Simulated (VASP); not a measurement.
**VASP 6.6.1 run: CaTlCl₃**

INCAR

```
LASPH = .TRUE.
NSW = 0
ISIF = 2
PREC = Accurate
SIGMA = 0.01
ENCUT = 520
NELM = 56
ISMEAR = 0
IBRION = -1
GGA = PE
LCHARG = .FALSE.
LWAVE = .FALSE.
NBANDS = 30
EDIFF = 1E-7
LREAL = .FALSE.
```

KPOINTS

```
KPOINTS created by Atomic Simulation Environment
0
Gamma
6 6 6
0 0 0
```

POSCAR

```
Tl Ca Cl
 1.0000000000000000
     5.1216903905000004    0.0000000000000000    0.0000000000000000
     0.0000000000000000    5.1216903905000004    0.0000000000000000
     0.0000000000000000    0.0000000000000000    5.1216903905000004
 Tl  Ca  Cl
   1   1   3
Cartesian
  0.0000000000000000  0.0000000000000000  0.0000000000000000
  2.5608451952499998  2.5608451952499998  2.5608451952499998
  2.5608451952499998  2.5608451952499998  0.0000000000000000
  2.5608451952499998  0.0000000000000000  2.5608451952499998
  0.0000000000000000  2.5608451952499998  2.5608451952499998
```

The recommended PBE PAW datasets give the neutral cell 44 valence electrons.

Command

```
mpirun -np 1 vasp_std
```

**Question.** Predict the outcome of this run.

**Answer.** It converged. Results: gap between bands v and c on the k mesh 4.11 eV; least direct gap on the k mesh 4.32 eV; pressure 5.7 GPa. Band v is the last that the valence electrons fill when counted band by band, and c is the next.

OSZICAR

```
N       E                     dE             d eps       ncg     rms          rms(c)
DAV:   1     0.341082114010E+03    0.34108E+03   -0.21280E+04  1216   0.132E+03
DAV:   2     0.431177555296E+01   -0.33677E+03   -0.32677E+03  1552   0.322E+02
DAV:   3    -0.187786640771E+02   -0.23090E+02   -0.22967E+02  1716   0.769E+01
DAV:   4    -0.195924117000E+02   -0.81375E+00   -0.81262E+00  1924   0.118E+01
DAV:   5    -0.196117837402E+02   -0.19372E-01   -0.19372E-01  1682   0.137E+00    0.539E+00
DAV:   6    -0.187063369609E+02    0.90545E+00   -0.12445E+00  1372   0.480E+00    0.369E+00
DAV:   7    -0.184547011451E+02    0.25164E+00   -0.80464E-01  1440   0.402E+00    0.192E+00
DAV:   8    -0.184433174552E+02    0.11384E-01   -0.13959E-01  1438   0.186E+00    0.308E-01
DAV:   9    -0.184442873822E+02   -0.96993E-03   -0.11777E-02  1490   0.538E-01    0.164E-01
DAV:  10    -0.184450743994E+02   -0.78702E-03   -0.19416E-03  1430   0.277E-01    0.108E-01
DAV:  11    -0.184450950984E+02   -0.20699E-04   -0.29621E-04  1548   0.733E-02    0.275E-02
DAV:  12    -0.184451153538E+02   -0.20255E-04   -0.53713E-05  1328   0.349E-02    0.657E-03
DAV:  13    -0.184451175583E+02   -0.22045E-05   -0.47958E-06  1728   0.991E-03    0.234E-03
DAV:  14    -0.184451180097E+02   -0.45139E-06   -0.54281E-07  1262   0.321E-03    0.148E-03
DAV:  15    -0.184451178952E+02    0.11450E-06   -0.13262E-07  1086   0.184E-03    0.509E-04
DAV:  16    -0.184451178445E+02    0.50698E-07   -0.18025E-08   774   0.632E-04
   1 F= -.18445118E+02 E0= -.18445118E+02  d E =-.183738E-27
```

On sound settings PBE gives a gap of 4.11 eV on its mesh and a pressure of 5.7 GPa for the intended cell.

The VASP run behind this (5 atoms in its input) took 68 s of wall time on one MPI rank of Intel Xeon Platinum 8488C. The host was shared with other jobs, which can slow a run.
